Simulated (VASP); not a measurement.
OSZICAR of a VASP run on AuAl$_{2}$ (fluorite):

OSZICAR:
```
       N       E                     dE             d eps       ncg     rms          rms(c)
DAV:   1     0.600713470481E+02    0.60071E+02   -0.72184E+03   888   0.116E+03
DAV:   2    -0.127631477324E+02   -0.72834E+02   -0.66957E+02   936   0.208E+02
DAV:   3    -0.146715826516E+02   -0.19084E+01   -0.18756E+01  1076   0.326E+01
DAV:   4    -0.146879503872E+02   -0.16368E-01   -0.16362E-01   980   0.343E+00
DAV:   5    -0.146881669860E+02   -0.21660E-03   -0.21659E-03  1080   0.432E-01    0.111E+01
DAV:   6    -0.132362695198E+02    0.14519E+01   -0.69989E+00   956   0.302E+01    0.401E+00
DAV:   7    -0.131526999183E+02    0.83570E-01   -0.28107E-01   920   0.611E+00    0.199E+00
DAV:   8    -0.131112784866E+02    0.41421E-01   -0.20596E-02  1000   0.113E+00    0.432E-01
DAV:   9    -0.131097959834E+02    0.14825E-02   -0.27033E-03   980   0.616E-01    0.211E-01
DAV:  10    -0.131098549056E+02   -0.58922E-04   -0.16327E-04   972   0.125E-01    0.360E-02
DAV:  11    -0.131098453799E+02    0.95257E-05   -0.62425E-06  1008   0.214E-02    0.119E-02
DAV:  12    -0.131098454720E+02   -0.92076E-07   -0.48057E-07   632   0.604E-03
   1 F= -.71815553E+01 E0= -.71818692E+01  d E =-.718156E+01
```

Problem. Which electronic solver shows in the log?

Solution. It is blocked Davidson (ALGO = Normal, or the opening steps of other solvers). The INCAR had ALGO = Normal.

Problem. Can the final energy be trusted as converged?

Solution. The calculation finished and met its thresholds. It stopped with EDIFF = 1E-6, NELM = 100, NSW = 40 and EDIFFG = -0.02 after 1 ionic step (PBEsol GGA, plane waves, VASP's PBE PAW potentials (set 64)).

The compound is AuAl2 in the fluorite structure. This run relaxes it under an external pressure of 20 GPa, so the F on the last line is an enthalpy (with the PV term), while the DAV lines give the energy without it. The electron count is odd and the run is not spin-polarised, which forces a metal.
